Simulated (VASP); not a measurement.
# LaN (Pm-3m) in VASP: a series of runs, part 2 of 2

VASP 6.6.1. The steps go on from the part before.

### 3 Single point, PBE

This run uses another cell than the first one, of 15.95 Å³/atom.

INCAR reads:

```
SYSTEM = LaN
PREC = Accurate ; ENCUT = 600
EDIFF = 1E-6 ; ISMEAR = -1
SIGMA = 0.02 ; LREAL = .FALSE.
LASPH = .TRUE. ; NELM = 200
ALGO = Normal ; ISIF = 2
LWAVE = .FALSE. ; LCHARG = .FALSE.
GGA = PE ; NBANDS = 15
GGA_COMPAT = .FALSE. ; LMAXMIX = 6
```

KPOINTS reads:

```
regular mesh
0
G
  6 6 6
  0 0 0
```

POSCAR reads:

```
LaN
1.0
    3.1713106950      0.0000000000      0.0000000000
    0.0000000000      3.1713106950      0.0000000000
    0.0000000000      0.0000000000      3.1713106950
La N
1 1
Direct
    0.0000000000      0.0000000000      0.0000000000
    0.5000000000      0.5000000000      0.5000000000
```

Potentials or basis: VASP PAW PBE potentials, release 64 (La, N).

Command:

```console
cat potpaw_PBE.64/La/POTCAR potpaw_PBE.64/N/POTCAR > POTCAR
mpirun -np 1 vasp_std > vasp.out
```

OUTCAR:

```text
SYSTEM = LaN
   PREC = Accurate
   ENCUT = 600
   EDIFF = 1E-6
   ISMEAR = -1
   LREAL = .FALSE.
   LASPH = .TRUE.
   NELM = 200
   ISIF = 2
   GGA = PE

 ion  position               nearest neighbor table
   1  0.000  0.000  0.000-
   2  0.500  0.500  0.500-

  LATTYP: Found a simple cubic cell.
 ALAT       =     3.1713106950

  Lattice vectors:

 A1 = (   3.1713106950,   0.0000000000,   0.0000000000)
 A2 = (   0.0000000000,   3.1713106950,   0.0000000000)
 A3 = (   0.0000000000,   0.0000000000,   3.1713106950)

Analysis of symmetry for initial positions (statically):
=====================================================================
 Subroutine PRICEL returns:
 Original cell was already a primitive cell.

 Routine SETGRP: Setting up the symmetry group for a
 simple cubic supercell.

 Subroutine GETGRP returns: Found 48 space group operations
 (whereof 48 operations were pure point group operations)
 out of a pool of 48 trial point group operations.

The static configuration has the point symmetry O_h .

Analysis of symmetry for dynamics (positions and initial velocities):
=====================================================================
 Subroutine PRICEL returns:
 Original cell was already a primitive cell.

 Routine SETGRP: Setting up the symmetry group for a
 simple cubic supercell.

 Subroutine GETGRP returns: Found 48 space group operations
 (whereof 48 operations were pure point group operations)
 out of a pool of 48 trial point group operations.

The dynamic configuration has the point symmetry O_h .

 Subroutine INISYM returns: Found 48 space group operations
 (whereof 48 operations are pure point group operations),
 and found     1 'primitive' translations

----------------------------------------------------------------------------------------

                                     Primitive cell

  volume of cell :      31.8945

  direct lattice vectors                    reciprocal lattice vectors
     3.171310695  0.000000000  0.000000000     0.315327035  0.000000000  0.000000000
     0.000000000  3.171310695  0.000000000     0.000000000  0.315327035  0.000000000
     0.000000000  0.000000000  3.171310695     0.000000000  0.000000000  0.315327035

  length of vectors
     3.171310695  3.171310695  3.171310695     0.315327035  0.315327035  0.315327035

  position of ions in fractional coordinates (direct lattice)
     0.000000000  0.000000000  0.000000000
     0.500000000  0.500000000  0.500000000

  ion indices of the primitive-cell ions
   primitive index   ion index
                 1           1
                 2           2

----------------------------------------------------------------------------------------

 KPOINTS: regular mesh

Automatic generation of k-mesh.
 Grid dimensions read from file:
 generate k-points for:    6    6    6

 Generating k-lattice:

  Cartesian coordinates                     Fractional coordinates (reciprocal lattice)
     0.052554506  0.000000000  0.000000000     0.166666667  0.000000000  0.000000000
     0.000000000  0.052554506  0.000000000     0.000000000  0.166666667  0.000000000
     0.000000000  0.000000000  0.052554506     0.000000000  0.000000000  0.166666667

  Length of vectors
     0.052554506  0.052554506  0.052554506

  Shift w.r.t. Gamma in fractional coordinates (k-lattice)
     0.000000000  0.000000000  0.000000000

 Subroutine IBZKPT returns following result:
 ===========================================

 Found     20 irreducible k-points:

 Following reciprocal coordinates:
            Coordinates               Weight
  0.000000  0.000000  0.000000      1.000000
  0.166667  0.000000  0.000000      6.000000
  0.333333  0.000000  0.000000      6.000000
  0.500000  0.000000  0.000000      3.000000
  0.166667  0.166667  0.000000     12.000000
  0.333333  0.166667  0.000000     24.000000
[... 12 lines left out ...]
  0.500000  0.500000  0.333333      6.000000
  0.500000  0.500000  0.500000      1.000000
   k-points           NKPTS =     20   k-points in BZ     NKDIM =     20   number of bands    NBANDS=     15
   number of dos      NEDOS =    301   number of ions     NIONS =      2
   total plane-waves  NPLWV =  21952
   dimension x,y,z NGX =    28 NGY =   28 NGZ =   28
   dimension x,y,z NGXF=    56 NGYF=   56 NGZF=   56
   ions per type =               1   1
   NGX,Y,Z   is equivalent  to a cutoff of  14.68, 14.68, 14.68 a.u.
   NGXF,Y,Z  is equivalent  to a cutoff of  29.36, 29.36, 29.36 a.u.
 SYSTEM =  LaN
   PREC   = accura    normal or accurate (medium, high low for compatibility)
   ISTART =      0    job   : 0-new  1-cont  2-samecut
   ICHARG =      2    charge: 1-file 2-atom 10-const
   ISPIN  =      1    spin polarized calculation?
   LNONCOLLINEAR =      F non collinear calculations
   LSORBIT =      F    spin-orbit coupling
   LASPH  =      T    aspherical Exc in radial PAW
   ENCUT  =  600.0 eV  44.10 Ry    6.64 a.u.   6.33  6.33  6.33*2*pi/ulx,y,z
   NELM   =    200;   NELMIN=  2; NELMDL= -5     # of ELM steps
   EDIFF  = 0.1E-05   stopping-criterion for ELM
   LREAL  =      F    real-space projection
[... 7 lines left out ...]
   TEBEG  =    0.0;   TEEND  =   0.0 temperature during run
   PSTRESS=    0.0 pullay stress
   NELECT =      16.0000    total number of electrons
   NUPDOWN=      -1.0000    fix difference up-down
   EMIN   =  10.00;   EMAX   =-10.00  energy-range for DOS
   EFERMI =   0.00;   METHOD = LEGACY
   ISMEAR =    -1;   SIGMA  =   0.02  broadening in eV -4-tet -1-fermi 0-gaus
   EFERMI_NEDOS =   21; number of points for ismear=-14 and -15
   IALGO  =     38    algorithm
   IMIX   =      4    mixing-type and parameters
     AMIX     =   0.40;   BMIX     =  1.00
     AMIX_MAG =   1.60;   BMIX_MAG =  1.00
  volume/ion in A,a.u.               =      15.95       107.62
  Fermi-wavevector in a.u.,A,eV,Ry     =   1.300797  2.458149 23.022032  1.692072
  Thomas-Fermi vector in A             =   2.431972
   LORBIT       =      0    0 simple, 1 ext, 2 COOP (PROOUT), +10 PAW based schemes
   GGA     = PE    functional components
   LHFCALC =     F    Hartree Fock is set to
   AEXX    =    0.0000 exact exchange contribution
   IVDW    =     0    specifies the selected vdW correction
   LEPSILON=     F    determine dielectric tensor
   LRPA    =     F    only Hartree local field effects (RPA)
 non-spin polarized calculation
  energy-cutoff  :      600.00
  volume of cell :       31.89
 maximum number of plane-waves:      1081
 NGX is ok and might be reduce to    28
   NGX = 13   NGY = 13   NGZ = 13

 number of electron      15.9999999 magnetization

 Free energy of the ion-electron system (eV)
  ---------------------------------------------------
  ext. energy  EPLUGINS =         0.00000000
  ---------------------------------------------------
  free energy    TOTEN  =       -14.67405767 eV

  energy without entropy =      -14.67246031  energy(sigma->0) =      -14.67325899

 E-fermi :   9.9320     XC(G=0): -11.5346

 val. band max:        9.9247092675   @ k =   0.1667   0.0000   0.0000
 cond. band min:      10.1963676023   @ k =   0.3333   0.0000   0.0000
 fundamental gap:      0.2716583347
 Fermi energy:         9.9319719542

 k-point     1 :       0.0000    0.0000    0.0000
  band No.  band energies     occupation
      1     -22.2135      2.00000
      2      -4.5587      2.00000
      3      -4.5587      2.00000
      4      -4.5587      2.00000
      5      -2.3638      2.00000
      6       9.4600      2.00000
      7       9.4600      2.00000
      8      10.2022      0.00000
      9      10.2022      0.00000
     10      10.2022      0.00000
     11      13.2195      0.00000
     12      13.2195      0.00000
     13      13.2195      0.00000
     14      13.8470      0.00000
     15      14.2046      0.00000
[... 325 lines left out ...]
 k-point    20 :       0.5000    0.5000    0.5000
  band No.  band energies     occupation
      1     -21.0674      2.00000
      2      -6.3195      2.00000
      3      -6.3195      2.00000
      4      -6.3195      2.00000
      5      -1.3511      2.00000
      6       5.7888      2.00000
      7       5.7888      2.00000
      8       5.7888      2.00000
      9      13.3560      0.00000
     10      13.3560      0.00000
     11      13.3560      0.00000
     12      13.7757      0.00000
     13      13.8626      0.00000
     14      13.8626      0.00000
     15      13.8626      0.00000

------------------------ aborting loop because EDIFF is reached ----------------------------------------

  FORCE on cell =-STRESS in cart. coord.  units (eV):
  Direction    XX          YY          ZZ          XY          YZ          ZX
  --------------------------------------------------------------------------------------
  -------------------------------------------------------------------------------------
  Total       -0.0675512     -0.0675512     -0.0675512      0.0000000     -0.0000000     -0.0000000
  in kB       -3.3933379     -3.3933379     -3.3933379      0.0000000     -0.0000000     -0.0000000
  external PRESSURE =      -3.3933379 kB  Pullay stress =       0.0000000 kB

 VOLUME and BASIS-vectors are now :
 -----------------------------------------------------------------------------
  energy-cutoff  :      600.00
  volume of cell :       31.89
      direct lattice vectors                 reciprocal lattice vectors
     3.171310695  0.000000000  0.000000000     0.315327035  0.000000000  0.000000000
     0.000000000  3.171310695  0.000000000     0.000000000  0.315327035  0.000000000
     0.000000000  0.000000000  3.171310695     0.000000000  0.000000000  0.315327035

 POSITION                                       TOTAL-FORCE (eV/Angst)
 -----------------------------------------------------------------------------------
      0.00000      0.00000      0.00000         0.000000      0.000000      0.000000
      1.58566      1.58566      1.58566         0.000000      0.000000      0.000000
 -----------------------------------------------------------------------------------
    total drift:                                0.000000      0.000000      0.000000

  FREE ENERGIE OF THE ION-ELECTRON SYSTEM (eV)
  ---------------------------------------------------
  free  energy   TOTEN  =       -14.6740576689 eV

  energy  without entropy=      -14.6724603091  energy(sigma->0) =      -14.67325899
```

It took 15 s on 1 thread of Intel Xeon Platinum 8259CL at 2.50GHz (Skylake/Cascade Lake), shared host; peak memory 0.17 GiB.

Results:

| Property | Result |
| --- | --- |
| Free energy | -14.6741 eV |
| Pressure | -0.3 GPa |
| Band gap on the k mesh | zero (bands 8 and 9 overlap by 0.28 eV) |

Caveat: spin-orbit coupling is left out, which moves the levels of the heavy elements.

### 4 Single point, PBE (15.47 Å³/atom)

This run uses another cell than the first one, of 15.47 Å³/atom.

INCAR reads:

```
PREC = Accurate
ENCUT = 600
EDIFF = 1E-6
ISMEAR = -1
SIGMA = 0.02
LREAL = F
LASPH = T
NELM = 200
ALGO = Normal
ISIF = 2
LWAVE = F
LCHARG = T
GGA = PE
LELF = T
LVHAR = T
NBANDS = 15
GGA_COMPAT = F
LMAXMIX = 6
```

KPOINTS reads:

```
regular mesh
0
Gamma
  6 6 6
```

POSCAR reads:

```
LaN
1.0
    3.1392750633      0.0000000000      0.0000000000
    0.0000000000      3.1392750633      0.0000000000
    0.0000000000      0.0000000000      3.1392750633
La N
1 1
Direct
    0.0000000000      0.0000000000      0.0000000000
    0.5000000000      0.5000000000      0.5000000000
```

Command:

```console
cat potpaw_PBE.64/La/POTCAR potpaw_PBE.64/N/POTCAR > POTCAR
mpirun -np 1 vasp_std > vasp.out
```

Run time: 16 s. Hardware: 1 thread of Intel Xeon Platinum 8259CL at 2.50GHz (Skylake/Cascade Lake), shared host; peak memory 0.17 GiB.

It converged, with:

* Free energy: -14.6636 eV
* Pressure: 3.7 GPa
* Band gap on the k mesh: zero (bands 8 and 9 overlap by 0.30 eV)

Levels at points of the mesh, in eV from the Fermi level:
```tsv
k point	band 6	band 7	band 8	band 9	band 10	band 11
(0.00, 0.00, 0.00)	-0.53	-0.53	0.29	0.29	0.29	3.39
(0.50, 0.00, 0.00)	-3.28	-0.99	-0.99	0.62	2.56	3.13
(0.50, 0.50, 0.00)	-0.92	-0.92	-0.14	1.80	3.08	3.44
(0.50, 0.50, 0.50)	-4.31	-4.31	-4.31	3.55	3.55	3.55
```

Caveat: the cell stands under pressure; spin-orbit coupling is left out, which moves the levels of the heavy elements.

### 5 Overview

```csv
cell,gap on the mesh (eV),pressure (GPa)
"a = 3.107 Å, 2 atoms",none,8.4
"a = 3.171 Å, 2 atoms",none,-0.3
"a = 3.139 Å, 2 atoms",none,3.7
```

Alike in all rows: task single point; level PBE; potentials or basis VASP PAW PBE potentials, release 64 (La, N); no spin polarisation; k mesh 6 × 6 × 6; cutoff (eV) 600; smearing fermi-dirac 0.02 eV.

Caveats: spin-orbit coupling is left out, which moves the levels of the heavy elements; the cell stands under pressure (at least some runs).

Total energies depend on the potentials used, so only differences within one code and one set of settings carry meaning.
